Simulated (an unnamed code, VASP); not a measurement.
# SnO2 in two plane-wave programs, part 2 of 2

Wanted: the spread between two codes on one cell, functional and k mesh. Of the first pair: The cell is taken from a series of runs on this material, whose earlier steps may have relaxed, scaled, displaced or heated it; both programs get it as it stands.

VASP 6.6.1 and the unnamed code.

So far. Step 2 (VASP: single point, PBE, pair 1): The run ends at a pressure of -3.32 GPa, with forces up to 0.20 eV/Å.

## (6) VASP: single point, PBE, start cell, pair 2

Level of this step: PBE; plane waves and PAW (Sn_d, O) (VASP).

The same cell, functional, mesh and smearing now go to VASP, with its own data sets.

Input file INCAR:

```
SYSTEM = SnO2
PREC = Accurate
ENCUT = 520
EDIFF = 1E-06
NELM = 120
ISMEAR = 0
SIGMA = 0.02
LREAL = .FALSE.
ALGO = Normal
GGA = PE
NBANDS = 19
LORBIT = 11
LWAVE = .FALSE.
LCHARG = .FALSE.
ISIF = 2
LDIPOL = .TRUE.
IDIPOL = 3
DIPOL = 0.5 0.5 0.348
LVHAR = .TRUE.
LASPH = .TRUE.
GGA_COMPAT = .FALSE.
EFERMI = MIDGAP
NELMDL = -8
KPAR = 2
```

Input file POSCAR:

```
SnO2
1.0
    3.0083832406      0.0000000000      0.0000000000
   -1.5041916203      2.6053363107      0.0000000000
    0.0000000000      0.0000000000     28.7000000000
Sn O
1 2
Direct
    0.3333333576      0.6666667151      0.3484320557
    0.6666666909      0.3333333818      0.3915336934
    0.6666666909      0.3333333818      0.3053304181
```

Input file KPOINTS:

```
Automatic mesh
0
Gamma
12 12 1
0 0 0
```

PAW data sets: Sn_d and O (PBE family, release 64).

Launch:

```bash
$ mpirun -np 2 vasp_std
```

Numbers of over 12 decimals in the logs are rounded to 6 here.

What it wrote:

```text
[... set-up lines as in an earlier step ...]
 entering main loop
       N       E                     dE             d eps       ncg     rms          rms(c)
DAV:   1     0.251123394736E+03    0.25112E+03   -0.11823E+04   794   0.115E+03
DAV:   2     0.145804847689E+02   -0.23654E+03   -0.22800E+03   994   0.283E+02
DAV:   3    -0.186042401715E+02   -0.33185E+02   -0.33078E+02   918   0.131E+02
DAV:   4    -0.195276874209E+02   -0.92345E+00   -0.92268E+00  1033   0.261E+01
[...]
DAV:  20    -0.166112924465E+02   -0.23883E-05   -0.15089E-07   834   0.368E-03    0.384E-04
DAV:  21    -0.166112946220E+02   -0.21755E-05   -0.61073E-08   726   0.152E-03    0.121E-04
DAV:  22    -0.166112952376E+02   -0.61565E-06   -0.18456E-08   753   0.143E-03
   1 F= -.16611295E+02 E0= -.16611295E+02  d E =0.000000E+00
```

Parts of OUTCAR (step 6):

```text
  Total        3.6939004      3.6939004      0.3991421      0.0000000      0.0000000      0.0000000
  in kB       26.3097617     26.3097617      2.8428849      0.0000000      0.0000000      0.0000000
  external PRESSURE =      18.4874695 kB  Pullay stress =       0.0000000 kB

 POSITION                                       TOTAL-FORCE (eV/Angst)
 -----------------------------------------------------------------------------------
      0.00000      1.73689     10.00000        -0.000000     -0.000000     -0.000000
      1.50419      0.86845     11.23702        -0.000000      0.000000      0.184599
      1.50419      0.86845      8.76298         0.000000      0.000000     -0.184599
 -----------------------------------------------------------------------------------
    total drift:                                0.000000     -0.000311      0.000009

  FREE ENERGIE OF THE ION-ELECTRON SYSTEM (eV)
  ---------------------------------------------------
  free  energy   TOTEN  =       -16.6112952376 eV

  energy  without entropy=      -16.6112952376  energy(sigma->0) =      -16.61129524

[... 3 further parts left out ...]
[key lines of the parts left out:]
E-fermi :  -5.8333
```

The run ends at a pressure of 1.85 GPa, with forces up to 0.18 eV/Å.

## (7) Differences

Forces (eV/Å; atoms numbered as in POSCAR):

```
atom       unnamed x, y, z          VASP x, y, z
 Sn1   0.000, 0.000, 0.000   0.000, 0.000, 0.000
  O2   0.000, 0.000, 0.098   0.000, 0.000, 0.185
  O3  0.000, 0.000, -0.098  0.000, 0.000, -0.185
```

The forces differ by 41 meV/Å r.m.s., which is 46.7 % of the r.m.s. force of 0.087 eV/Å (both taken over all components). Where the cell holds vacuum, a pressure given here is an average over it and none of the material.

## (8) the unnamed code: relaxation, PBE

The two programs are compared at the cell with which this relaxation starts, whose forces are those of its first step.

The structure compared here is the start of the unnamed-code relaxation; VASP solves that cell, so the two are compared at the walk's first step.

Input file input.yaml:

```yaml
crystal:
  lattice:
    - [3.0393975008, 0.0, 0.0]
    - [-1.5196987504, 2.6321954479, 0.0]
    - [0.0, 0.0, 28.7]
  atoms:
    - { symbol: Sn, position: [0.3333333333, 0.6666666667, 0.3484320557] }
    - { symbol: O, position: [0.6666666667, 0.3333333333, 0.3914061706] }
    - { symbol: O, position: [0.6666666667, 0.3333333333, 0.3054579408] }
  periodic: [true, true, false]
kpoints:
  mp_grid: { grid: [12, 12, 1] }
hamiltonian:
  xc: pbe
  pseudopotentials: { kind: paw, paw: { folder: soft_1 } }
scf:
  occupations: { method: gaussian, width: 0.02 }
output:
  forces: true
  stress: true
  eigenvalues: true
relax:
  adjacent_minimum: "off"
  f_tol: 0.001
  max_steps: 60
```

Launch:

```bash
$ dft run input.yaml --threads 4 --pin off --max-ram 16384MiB --backend cpu --events-out ev --progress --plain --runs-dir out
```

What it wrote:

```text
[...]
Crystal: 3 atoms, lattice volume = 229.608 Å³
Basis set: ecut = 420 eV, 4451 PW (Γ), exchange–correlation on 48×48×384 points (8 copies of the dense FFT grid, shifted against one another)
Bands: 17, of which v1, the nominal top of the filled ones, is band 13 counted from 1 (12 counted from 0)
Symmetry: 12 space group operations
[...]
--- Relaxed structure (4 steps of the walk, 4 accepted, 0 SCFs on fresh bases) ---
  F+E_penalty+E_count = -7157.10824674 eV   max|allowed force component| = 1.909e-5 eV/Å
  cell:  # Å, volume = 229.6083 Å³
    - [3.039398, 0.0, 0.0]
    - [-1.519699, 2.632195, 0.0]
    - [0.0, 0.0, 28.7]
  atoms:
    - { symbol: Sn, position: [0.333333, 0.666667, 0.348432] }
    - { symbol: O, position: [0.666667, 0.333333, 0.391534] }
    - { symbol: O, position: [0.666667, 0.333333, 0.305330] }
[key lines of the parts left out:]
SCF converged after 5 iterations
Free energy (F): -7157.108247 eV
Fermi energy:    -8.141847 eV
P = ½ c Tr σ = 4.4774 N/m
```

It took 9.6 s on 4 threads of Arm Neoverse V1, shared host; peak memory 0.5 GiB.

## (9) VASP: single point, PBE, start cell, pair 3

The same cell, functional, mesh and smearing now go to VASP, with its own data sets.

INCAR is that of step 6.

Input file POSCAR:

```
SnO2
1.0
    3.0393975008      0.0000000000      0.0000000000
   -1.5196987504      2.6321954479      0.0000000000
    0.0000000000      0.0000000000     28.7000000000
Sn O
1 2
Direct
    0.3333333399      0.6666666799      0.3484320557
    0.6666666732      0.3333333466      0.3914061671
    0.6666666732      0.3333333466      0.3054579442
```

KPOINTS is that of step 6.

Launch:

```bash
$ mpirun -np 2 vasp_std
```

What it wrote:

```text
[... set-up lines as in an earlier step ...]
 entering main loop
       N       E                     dE             d eps       ncg     rms          rms(c)
DAV:   1     0.249360557132E+03    0.24936E+03   -0.11909E+04   802   0.115E+03
DAV:   2     0.159146520338E+02   -0.23345E+03   -0.22384E+03  1009   0.282E+02
DAV:   3    -0.186126091705E+02   -0.34527E+02   -0.34376E+02   886   0.133E+02
DAV:   4    -0.196104352223E+02   -0.99783E+00   -0.99725E+00  1032   0.268E+01
[...]
DAV:  20    -0.166741910561E+02   -0.28131E-05   -0.21505E-07   788   0.466E-03    0.422E-04
DAV:  21    -0.166741931268E+02   -0.20708E-05   -0.76309E-08   723   0.170E-03    0.146E-04
DAV:  22    -0.166741936451E+02   -0.51832E-06   -0.19485E-08   753   0.840E-04
   1 F= -.16674194E+02 E0= -.16674194E+02  d E =0.000000E+00
```

OUTCAR, selected parts (step 9):

```text
  Total        2.4672333      2.4672333      0.3508698      0.0000000      0.0000000     -0.0000000
  in kB       17.2160404     17.2160404      2.4483252      0.0000000      0.0000000     -0.0000000
  external PRESSURE =      12.2934686 kB  Pullay stress =       0.0000000 kB

 POSITION                                       TOTAL-FORCE (eV/Angst)
 -----------------------------------------------------------------------------------
     -0.00000      1.75480     10.00000        -0.000000      0.000000      0.000000
      1.51970      0.87740     11.23336         0.000000     -0.000000      0.165750
      1.51970      0.87740      8.76664         0.000000     -0.000000     -0.165750
 -----------------------------------------------------------------------------------
    total drift:                                0.000001     -0.000087      0.000002

  FREE ENERGIE OF THE ION-ELECTRON SYSTEM (eV)
  ---------------------------------------------------
  free  energy   TOTEN  =       -16.6741936451 eV

  energy  without entropy=      -16.6741936451  energy(sigma->0) =      -16.67419365

[... 1 part as in an earlier step ...]

[... 2 further parts left out ...]
[key lines of the parts left out:]
E-fermi :  -5.8661
```

The run ends at a pressure of 1.23 GPa, with forces up to 0.17 eV/Å.

## (10) Differences

Forces (eV/Å; atoms numbered as in POSCAR):

```
atom       unnamed x, y, z          VASP x, y, z
 Sn1   0.000, 0.000, 0.000   0.000, 0.000, 0.000
  O2   0.000, 0.000, 0.084   0.000, 0.000, 0.166
  O3  0.000, 0.000, -0.084  0.000, 0.000, -0.166
```

The forces differ by 38 meV/Å r.m.s., which is 49.0 % of the r.m.s. force of 0.078 eV/Å (both taken over all components). Where the cell holds vacuum, a pressure given here is an average over it and none of the material.

## (11) What came out

```yaml
r_m_s_force_difference_single_point_pbe_pair_1: 22 meV/Å
r_m_s_force_difference_single_point_pbe_start_cell_pair_2: 41 meV/Å
r_m_s_force_difference_single_point_pbe_start_cell_pair_3: 38 meV/Å
```

The r.m.s. force difference is 41 meV/Å (single point, PBE, start cell, pair 2), beyond the 12 meV/Å picked in this series as the mark of a large difference. What causes the difference of the single point, PBE, pair 1 pair stays open here. What causes the difference of the single point, PBE, start cell, pair 2 pair stays open here. What causes the difference of the single point, PBE, start cell, pair 3 pair stays open here. 12 further pairs of this series are not shown here. How closely two codes agree says nothing of how well the functional describes the real material.

[Lines on the potential files, build, host, timing and source positions are cut from VASP's logs without a mark.]

[Logs are printed without paths, hosts, clocks, repeated set-up lines and the standing remarks that a program may print on its own settings, such as how far it seeks lower states.]

[Hosts, paths, dates, database ids (printed as entryN), source tags and the programs' standing remarks are cut or masked in the printed files.]

[VASP runs that did not converge can be left out without a line of their own.]
